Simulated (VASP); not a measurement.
Level of theory: RPBE GGA, VASP's PBE PAW potentials (set 64) (plane waves; VASP).

Input for VASP

POSCAR:
```
Mg2Sn
1.0
  0.0000000000   3.4429744670   3.4429744670
  3.4429744670   0.0000000000   3.4429744670
  3.4429744670   3.4429744670   0.0000000000
Mg Sn
2 1
Cart
  1.7214872335   1.7214872335   1.7214872335
  5.1644617005   5.1644617005   5.1644617005
  3.4429744670   3.4429744670   6.8859489340
```

KPOINTS:
```
Automatic
0
G
 7 7 7
0 0 0
```

INCAR:
```
LWAVE  =  F
SYSTEM  =  Mg2Sn
ISMEAR  =  1
ISIF  =  3   # ions, shape and volume
EDIFF  =  1E-6
PREC  =  Accurate
SIGMA  =  0.1   # width (eV)
LMAXMIX  =  4
GGA  =  RP
LASPH  =  T   # aspherical one-centre terms
ENCUT  =  520
LCHARG  =  F
NELM  =  100
ALGO  =  Normal   # blocked Davidson
LREAL  =  F   # projection in real space or not
IBRION  =  2
EDIFFG  =  -0.02
NSW  =  60   # most ionic steps
```

POTCAR, in this order: Mg Sn_d (PBE.64 set). Program: vasp_std.

Output of the run:

### OSZICAR
```
       N       E                     dE             d eps       ncg     rms          rms(c)
DAV:   1     0.905657192909E+02    0.90566E+02   -0.84381E+03   530   0.138E+03
DAV:   2     0.325369339298E+00   -0.90240E+02   -0.87710E+02   535   0.322E+02
DAV:   3    -0.678329998026E+01   -0.71087E+01   -0.70329E+01   665   0.855E+01
DAV:   4    -0.696524671890E+01   -0.18195E+00   -0.18191E+00   620   0.147E+01
DAV:   5    -0.697094336635E+01   -0.56966E-02   -0.56964E-02   745   0.236E+00    0.314E+00
DAV:   6    -0.675442168816E+01    0.21652E+00   -0.27215E-01   625   0.243E+00    0.181E+00
DAV:   7    -0.670342658255E+01    0.50995E-01   -0.21911E-01   620   0.308E+00    0.507E-01
DAV:   8    -0.670656154936E+01   -0.31350E-02   -0.18501E-02   605   0.185E+00    0.173E-01
DAV:   9    -0.670712613649E+01   -0.56459E-03   -0.21245E-03   640   0.561E-01    0.399E-02
DAV:  10    -0.670713373186E+01   -0.75954E-05   -0.19205E-04   583   0.998E-02    0.183E-02
DAV:  11    -0.670719482080E+01   -0.61089E-04   -0.14883E-04   550   0.971E-02    0.156E-02
DAV:  12    -0.670719682797E+01   -0.20072E-05   -0.89038E-06   653   0.232E-02    0.107E-02
DAV:  13    -0.670719752311E+01   -0.69514E-06   -0.28255E-06   537   0.176E-02
   1 F= -.67071975E+01 E0= -.67072761E+01  d E =-.670720E+01
       N       E                     dE             d eps       ncg     rms          rms(c)
DAV:   1    -0.671139114017E+01   -0.41943E-02   -0.81935E-02   645   0.473E+00    0.324E-01
DAV:   2    -0.670814077856E+01    0.32504E-02   -0.61582E-03   635   0.129E+00    0.146E-01
DAV:   3    -0.670749120114E+01    0.64958E-03   -0.16545E-03   645   0.644E-01    0.284E-02
DAV:   4    -0.670745484166E+01    0.36359E-04   -0.74403E-05   567   0.795E-02    0.805E-03
DAV:   5    -0.670745286842E+01    0.19732E-05   -0.43081E-06   705   0.171E-02    0.309E-03
DAV:   6    -0.670745365383E+01   -0.78541E-06   -0.16389E-06   315   0.207E-02
   2 F= -.67074537E+01 E0= -.67075704E+01  d E =-.256131E-03
```

OUTCAR:
```
------------------------ aborting loop because EDIFF is reached ----------------------------------------
  FORCE on cell =-STRESS in cart. coord.  units (eV):
  Direction    XX          YY          ZZ          XY          YZ          ZX
  --------------------------------------------------------------------------------------
  Total       -0.0059995     -0.0059995     -0.0059995      0.0000000      0.0000000     -0.0000000
  in kB       -0.1183398     -0.1183398     -0.1183398      0.0000000      0.0000000     -0.0000000
  external PRESSURE =      -0.1183398 kB  Pullay stress =       0.0000000 kB
  volume of cell :       81.23
      direct lattice vectors                 reciprocal lattice vectors
    -0.000000000  3.437332580  3.437332580    -0.145461630  0.145461630  0.145461630
     3.437332580  0.000000000  3.437332580     0.145461630 -0.145461630  0.145461630
     3.437332580  3.437332580  0.000000000     0.145461630  0.145461630 -0.145461630
  FREE ENERGIE OF THE ION-ELECTRON SYSTEM (eV)
  ---------------------------------------------------
  free  energy   TOTEN  =        -6.7074536538 eV

  energy  without entropy=       -6.7078038708  energy(sigma->0) =       -6.70757039

 reached required accuracy - stopping structural energy minimisation
```
(Selected blocks of OUTCAR.)

File CONTCAR:
```
Mg2Sn
   1.00000000000000
    -0.0000000000000000    3.4373325799530217    3.4373325799530217
     3.4373325799530217    0.0000000000000000    3.4373325799530217
     3.4373325799530217    3.4373325799530217    0.0000000000000000
  Mg              Sn
     2     1
Direct
     0.2500000000000000    0.2500000000000000    0.2500000000000000
     0.7500000000000000    0.7500000000000000    0.7500000000000000
     1.0000000000000000    0.0000000000000000    1.0000000000000000
```

The compound is Mg2Sn in the antifluorite structure. This run relaxes it. Symmetry was kept, so distortions that lower it aren't found. The start is the result of an earlier pass.
